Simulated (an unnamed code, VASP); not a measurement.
# TiO2 in two plane-wave programs, part 3 of 3

Wanted: the spread between two codes on one cell, functional and k mesh. The cell is taken from a series of runs on this material, whose earlier steps may have relaxed, scaled, displaced or heated it; both programs get it as it stands.

VASP 6.6.1 and the unnamed code.

So far: Starting point; the unnamed code: zone-centre phonons, PBE, pair 1; VASP: zone-centre phonons, PBE, pair 1; Side by side.

## (5) the unnamed code: zone-centre phonons, PBE, pair 2

Level of this step: the unnamed code beside VASP: Kohn-Sham DFT, plane waves, PBE (unnamed code).

Second derivatives magnify differences that forces hide, and they need a tight electronic threshold.

The cell is taken from a series of runs on this material, whose earlier steps may have relaxed, scaled, displaced or heated it; both programs get it as it stands.

Input file input.yaml:

```yaml
crystal:
  lattice:
    - [3.0789509402, 0.0, 0.0]
    - [-1.5394754701, 2.6664497312, 0.0]
    - [0.0, 0.0, 28.308]
  atoms:
    - { symbol: Ti, position: [0.0, 0.0, 0.3532570298] }
    - { symbol: O, position: [0.3333333333, 0.6666666667, 0.3860370484] }
    - { symbol: O, position: [0.6666666667, 0.3333333333, 0.3204770112] }
  periodic: [true, true, false]
kpoints:
  mp_grid: { grid: [9, 9, 1] }
hamiltonian:
  xc: pbe
  pseudopotentials: { kind: paw, paw: { folder: soft_1 } }
scf:
  occupations: { method: fixed }
output:
  eigenvalues: true
phonons:
  method: dfpt
```

On the command line:

```
$ dft run input.yaml --threads 4 --pin off --max-ram 16384MiB --backend cpu --events-out ev --progress --plain --runs-dir out
```

Numbers of over 12 decimals in the logs are rounded to 6 here.

Output:

```text
[...]
Crystal: 3 atoms, lattice volume = 232.405 Å³
Basis set: ecut = 420 eV, 4511 PW (Γ), exchange–correlation on 48×48×384 points (8 copies of the dense FFT grid, shifted against one another)
Bands: 16, of which v1, the nominal top of the filled ones, is band 12 counted from 1 (11 counted from 0)
Symmetry: 12 space group operations
[...]
k-point 2: bands = [... 8 lower, -11.0297, -9.7995, -9.0220, -8.1344, -5.1509, -4.8972, -4.2074, -2.4365]
  k-point 24: bands = [... 8 lower, -10.6944, -9.7767, -9.7024, -8.3017, -4.9909, -4.6972, -4.4669, -2.3871]
[...]
ASR residual: 4.989e-5 → 0.000e0 eV/Å²; symmetrization residual: 5.437e-6 eV/Å²
[...]
ASR residual per site (eV/Å²): 1.41e-5 4.60e-5 4.99e-5
  Γ frequencies (cm⁻¹): -155.33 -155.33 0.00 0.00 0.00 461.20 461.20 548.72 578.22
[...]
[key lines of the parts left out:]
SCF converged after 16 iterations
Free energy (F): -3638.243493 eV
Fermi energy:    -8.078577 eV
```

Run time: 20 s. Hardware: 4 threads of Arm Neoverse V1, shared host; peak memory 0.79 GiB.

## (6) VASP: zone-centre phonons, PBE, pair 2

The same cell, functional and mesh now go to VASP, with its own data sets.

Input file INCAR:

```
SYSTEM = TiO2
PREC = Accurate
ENCUT = 600
EDIFF = 1E-08
NELM = 120
ISMEAR = 0
SIGMA = 0.01
LREAL = .FALSE.
ALGO = Normal
GGA = PE
NBANDS = 18
LASPH = .TRUE.
LORBIT = 11
LWAVE = .FALSE.
LCHARG = .FALSE.
ISIF = 2
IBRION = 8
GGA_COMPAT = .FALSE.
EFERMI = MIDGAP
NELMDL = -8
KPAR = 2
```

Input file POSCAR:

```
TiO2
1.0
    3.0789509402      0.0000000000      0.0000000000
   -1.5394754701      2.6664497312      0.0000000000
    0.0000000000      0.0000000000     28.3080000000
Ti O
1 2
Direct
    0.0000000000      0.0000000000      0.3532570298
    0.3333333333      0.6666666667      0.3860370484
    0.6666666667      0.3333333333      0.3204770112
```

Input file KPOINTS:

```
Automatic mesh
0
Gamma
9 9 1
0 0 0
```

PAW data sets: Ti_sv and O (PBE family, release 64).

On the command line:

```
$ mpirun -np 2 vasp_std
```

Output:

```text
[... set-up lines as in an earlier step ...]
 entering main loop
       N       E                     dE             d eps       ncg     rms          rms(c)
DAV:   1     0.238099948989E+03    0.23810E+03   -0.12393E+04   528   0.118E+03
DAV:   2     0.776014362183E+01   -0.23034E+03   -0.22208E+03   586   0.293E+02
DAV:   3    -0.336611638704E+02   -0.41421E+02   -0.41274E+02   670   0.126E+02
DAV:   4    -0.352052387435E+02   -0.15441E+01   -0.15419E+01   612   0.246E+01
[...]
DAV:  29    -0.264287622753E+02   -0.97255E-07   -0.15329E-09   372   0.428E-04    0.333E-05
DAV:  30    -0.264287623211E+02   -0.45818E-07    0.19499E-10   316   0.161E-04    0.437E-05
DAV:  31    -0.264287623259E+02   -0.47212E-08    0.64676E-10   324   0.589E-05
   1 F= -.26428762E+02 E0= -.26428762E+02  d E =0.000000E+00
 Linear response reoptimize wavefunctions to high precision
DAV:   1    -0.264287623322E+02   -0.63324E-08    0.64305E-10   328   0.718E-05
DAV:   2    -0.264287623323E+02   -0.14552E-09    0.70572E-10   312   0.251E-05
[...]
RMM:  16    -0.362194192401E+00    0.19860E-07   -0.54827E-08  3813   0.176E-04    0.458E-06
RMM:  17    -0.362194117312E+00    0.75088E-07   -0.52725E-08  3747   0.111E-04    0.178E-06
RMM:  18    -0.362194125058E+00   -0.77455E-08    0.49975E-09  3817   0.728E-05    0.139E-06
 first order change of Fermi-energy  -0.25436E+00
 force on displaced ion       2 direction 1 :  -6.023   0.004  -0.001
 Linear response progress:
  Degree of freedom:   4/  4
       N       E                     dE             d eps       ncg     rms          rms(c)
RMM:   1    -0.413771086566E+00   -0.41377E+00    0.14184E-01   950   0.373E+00
RMM:   2    -0.398857037700E+00    0.14914E-01   -0.14129E-02   834   0.818E-01    0.233E-01
RMM:   3    -0.399987955977E+00   -0.11309E-02   -0.22293E-03   854   0.277E-01    0.125E-01
RMM:   4    -0.401044987027E+00   -0.10570E-02   -0.12292E-03   833   0.221E-01    0.653E-02
[...]
RMM:  23    -0.400887241337E+00    0.10098E-07    0.73937E-08  1014   0.406E-05    0.724E-07
RMM:  24    -0.400887240713E+00    0.62371E-09    0.12074E-07   942   0.336E-05    0.584E-07
RMM:  25    -0.400887242603E+00   -0.18905E-08    0.40187E-09   986   0.288E-05    0.251E-07
 first order change of Fermi-energy  -0.19888E+01
 force on displaced ion       2 direction 3 :   0.000   0.000 -14.708
 Linear response finished
```

Hardware: 2 MPI ranks of Intel Xeon 6975P-C (Granite Rapids), shared host.

Parts of OUTCAR (step 6):

```text
  Total       -2.5939039     -2.5939039      0.0035998     -0.0000000      0.0000000     -0.0000000
  in kB      -17.8821240    -17.8821240      0.0248166     -0.0000000      0.0000000     -0.0000000
  external PRESSURE =     -11.9131438 kB  Pullay stress =       0.0000000 kB

 POSITION                                       TOTAL-FORCE (eV/Angst)
 -----------------------------------------------------------------------------------
      0.00000      0.00000     10.00000         0.000000     -0.000000      0.000000
     -0.00000      1.77763     10.92794         0.000000      0.000000      0.046666
      1.53948      0.88882      9.07206        -0.000000      0.000000     -0.046666
 -----------------------------------------------------------------------------------
    total drift:                               -0.000000     -0.000000     -0.000010

[... 2 further parts left out ...]
```

## (7) Comparison

Both answers:

```tsv
quantity	unnamed code	VASP	difference
optical mode 1 to 2 (imaginary, printed as negative) (cm⁻¹)	-155.3	-139.1	-16.2
optical mode 3 to 4 (cm⁻¹)	461.2	465.1	-0.83 %
optical mode 5 (cm⁻¹)	548.7	548.9	-0.02 %
optical mode 6 (cm⁻¹)	578.2	575.8	+0.43 %
```

Modes are paired by rising frequency, not by their patterns, so a pair may set unlike modes beside each other; they are those without the splitting of longitudinal modes. Where the cell holds vacuum, a pressure given here is an average over it and none of the material.

## (8) VASP: zone-centre phonons, PBE, pair 3

Second derivatives magnify differences that forces hide, and they need a tight electronic threshold.

INCAR is that of step 6.

Input file POSCAR:

```
TiO2
1.0
    3.1088436678      0.0000000000      0.0000000000
   -1.5544218339      2.6923375927      0.0000000000
    0.0000000000      0.0000000000     28.3080000000
Ti O
1 2
Direct
    0.0000000000      0.0000000000      0.3532570298
    0.3333333333      0.6666666667      0.3856014044
    0.6666666667      0.3333333333      0.3209126552
```

KPOINTS is that of step 6.

On the command line:

```
$ mpirun -np 2 vasp_std
```

Output:

```text
[... set-up lines as in an earlier step ...]
 entering main loop
       N       E                     dE             d eps       ncg     rms          rms(c)
DAV:   1     0.232408415973E+03    0.23241E+03   -0.12173E+04   528   0.116E+03
DAV:   2     0.460354837433E+01   -0.22780E+03   -0.22031E+03   580   0.295E+02
DAV:   3    -0.339253591680E+02   -0.38529E+02   -0.38399E+02   680   0.123E+02
DAV:   4    -0.353064550112E+02   -0.13811E+01   -0.13792E+01   622   0.224E+01
[...]
DAV:  30    -0.263710345690E+02   -0.56761E-07   -0.25451E-09   328   0.397E-04    0.383E-05
DAV:  31    -0.263710345837E+02   -0.14772E-07    0.34760E-10   328   0.167E-04    0.432E-05
DAV:  32    -0.263710345870E+02   -0.32746E-08    0.59427E-10   304   0.649E-05
   1 F= -.26371035E+02 E0= -.26371035E+02  d E =0.000000E+00
 Linear response reoptimize wavefunctions to high precision
DAV:   1    -0.263710345935E+02   -0.64497E-08    0.65728E-10   320   0.460E-05
DAV:   2    -0.263710345935E+02   -0.65484E-10    0.66769E-10   288   0.169E-05
 Linear response DOF=           4
 Linear response progress:
[...]
RMM:  16    -0.362394413067E+00    0.33996E-07   -0.17916E-07  3834   0.176E-04    0.505E-06
RMM:  17    -0.362394364809E+00    0.48258E-07   -0.21325E-08  3743   0.111E-04    0.833E-06
RMM:  18    -0.362394359854E+00    0.49553E-08   -0.15085E-08  3773   0.712E-05    0.301E-06
 first order change of Fermi-energy  -0.23192E+00
 force on displaced ion       2 direction 1 :  -5.613   0.003  -0.001
 Linear response progress:
  Degree of freedom:   4/  4
       N       E                     dE             d eps       ncg     rms          rms(c)
RMM:   1    -0.412191875921E+00   -0.41219E+00    0.14558E-01   948   0.369E+00
RMM:   2    -0.397923691369E+00    0.14268E-01   -0.14141E-02   834   0.797E-01    0.222E-01
RMM:   3    -0.399042092985E+00   -0.11184E-02   -0.22628E-03   849   0.276E-01    0.119E-01
RMM:   4    -0.400088087641E+00   -0.10460E-02   -0.12166E-03   834   0.216E-01    0.624E-02
[...]
RMM:  19    -0.399939426752E+00    0.39036E-07    0.75265E-08   963   0.126E-04    0.950E-06
RMM:  20    -0.399939355540E+00    0.71212E-07   -0.97614E-08  1032   0.780E-05    0.229E-06
RMM:  21    -0.399939349080E+00    0.64596E-08    0.24918E-08   945   0.539E-05    0.262E-06
 first order change of Fermi-energy  -0.19792E+01
 force on displaced ion       2 direction 3 :   0.000   0.000 -14.165
 Linear response finished
```

Hardware: 2 MPI ranks of Intel Xeon 6975P-C (Granite Rapids), shared host.

Parts of OUTCAR (step 8):

```text
  Total       -3.4272569     -3.4272569     -0.0006720     -0.0000000      0.0000000      0.0000000
  in kB      -23.1749951    -23.1749951     -0.0045439     -0.0000000      0.0000000      0.0000000
  external PRESSURE =     -15.4515113 kB  Pullay stress =       0.0000000 kB

 POSITION                                       TOTAL-FORCE (eV/Angst)
 -----------------------------------------------------------------------------------
      0.00000      0.00000     10.00000         0.000000     -0.000000      0.000000
     -0.00000      1.79489     10.91560         0.000000     -0.000000      0.044967
      1.55442      0.89745      9.08440        -0.000000      0.000000     -0.044967
 -----------------------------------------------------------------------------------
    total drift:                               -0.000000     -0.000000      0.000024

[... 1 part as in an earlier step ...]

[... 1 further part left out ...]
```

## (9) the unnamed code: zone-centre phonons, PBE, pair 3

The same cell, functional and mesh now go to the unnamed code, which takes its cutoff from its data sets.

The cell is taken from a series of runs on this material, whose earlier steps may have relaxed, scaled, displaced or heated it; both programs get it as it stands.

input.yaml, the sections that differ from step 5:

```yaml
crystal:
  lattice:
    - [3.1088436678, 0.0, 0.0]
    - [-1.5544218339, 2.6923375927, 0.0]
    - [0.0, 0.0, 28.308]
  atoms:
    - { symbol: Ti, position: [0.0, 0.0, 0.3532570298] }
    - { symbol: O, position: [0.3333333333, 0.6666666667, 0.3856014044] }
    - { symbol: O, position: [0.6666666667, 0.3333333333, 0.3209126552] }
  periodic: [true, true, false]
# kpoints, hamiltonian, scf, output, phonons: as in step 5
```

On the command line:

```
$ dft run input.yaml --threads 4 --pin off --max-ram 16384MiB --backend cpu --events-out ev --progress --plain --runs-dir out
```

Output:

```text
[...]
Crystal: 3 atoms, lattice volume = 236.940 Å³
Basis set: ecut = 420 eV, 4619 PW (Γ), exchange–correlation on 48×48×384 points (8 copies of the dense FFT grid, shifted against one another)
Bands: 16, of which v1, the nominal top of the filled ones, is band 12 counted from 1 (11 counted from 0)
Symmetry: 12 space group operations
[...]
k-point 2: bands = [... 8 lower, -10.9177, -9.6821, -8.9581, -8.0651, -5.1285, -4.9166, -4.2459, -2.4744]
  k-point 24: bands = [... 8 lower, -10.6448, -9.6722, -9.5819, -8.2013, -5.0136, -4.7413, -4.4676, -2.4873]
[...]
ASR residual: 4.596e-5 → 0.000e0 eV/Å²; symmetrization residual: 1.475e-5 eV/Å²
[...]
ASR residual per site (eV/Å²): 4.60e-5 1.02e-5 8.75e-6
  Γ frequencies (cm⁻¹): -190.42 -190.42 0.00 0.00 0.00 454.42 454.42 538.96 565.86
[...]
[key lines of the parts left out:]
SCF converged after 16 iterations
Free energy (F): -3638.182589 eV
Fermi energy:    -7.995264 eV
```

It took 19 s on 4 threads of Arm Neoverse V1, shared host; peak memory 0.8 GiB.

## (10) Side by side

Compared:

```tsv
quantity	unnamed code	VASP	difference
optical mode 1 to 2 (imaginary, printed as negative) (cm⁻¹)	-190.4	-177.7	-12.7
optical mode 3 to 4 (cm⁻¹)	454.4	458.1	-0.80 %
optical mode 5 (cm⁻¹)	539.0	539.7	-0.13 %
optical mode 6 (cm⁻¹)	565.9	563.4	+0.43 %
```

Modes are paired by rising frequency, not by their patterns, so a pair may set unlike modes beside each other; they are those without the splitting of longitudinal modes. Where the cell holds vacuum, a pressure given here is an average over it and none of the material.

## (11) Summary of results

```
r.m.s. difference of the optical zone-centre modes, each program's sorted by frequency (zone-centre phonons, PBE, pair 1) : 36 cm⁻¹
difference in optical mode 4 (zone-centre phonons, PBE, pair 1)                                                           : -0.8 %
r.m.s. difference of the optical zone-centre modes, each program's sorted by frequency (zone-centre phonons, PBE, pair 2) : 9.7 cm⁻¹
difference in optical mode 3 to 4 (zone-centre phonons, PBE, pair 2)                                                      : -0.8 %
r.m.s. difference of the optical zone-centre modes, each program's sorted by frequency (zone-centre phonons, PBE, pair 3) : 7.7 cm⁻¹
difference in optical mode 3 to 4 (zone-centre phonons, PBE, pair 3)                                                      : -0.8 %
```

In words: The r.m.s. difference of the optical zone-centre modes, each program's sorted by frequency is 36 cm⁻¹ (zone-centre phonons, PBE, pair 1). Among the rows given in per cent, the largest difference of the zone-centre phonons, PBE, pair 1 pair is in optical mode 4, -0.8 %. What causes the difference of the zone-centre phonons, PBE, pair 1 pair stays open here. Among the rows given in per cent, the largest difference of the zone-centre phonons, PBE, pair 2 pair is in optical mode 3 to 4, -0.8 %. What causes the difference of the zone-centre phonons, PBE, pair 2 pair stays open here. Among the rows given in per cent, the largest difference of the zone-centre phonons, PBE, pair 3 pair is in optical mode 3 to 4, -0.8 %. 1 further pair of this series is not shown here. Such differences can come from data sets, numerical settings and the points named under the comparisons, not from the functional's error against experiment.

[Lines on the potential files, build, host, timing and source positions are cut from VASP's logs without a mark.]

[Logs are printed without paths, hosts, clocks, repeated set-up lines and the standing remarks that a program may print on its own settings, such as how far it seeks lower states.]

[Hosts, paths, dates, database ids (printed as entryN), source tags and the programs' standing remarks are cut or masked in the printed files.]

[VASP runs that did not converge can be left out without a line of their own.]
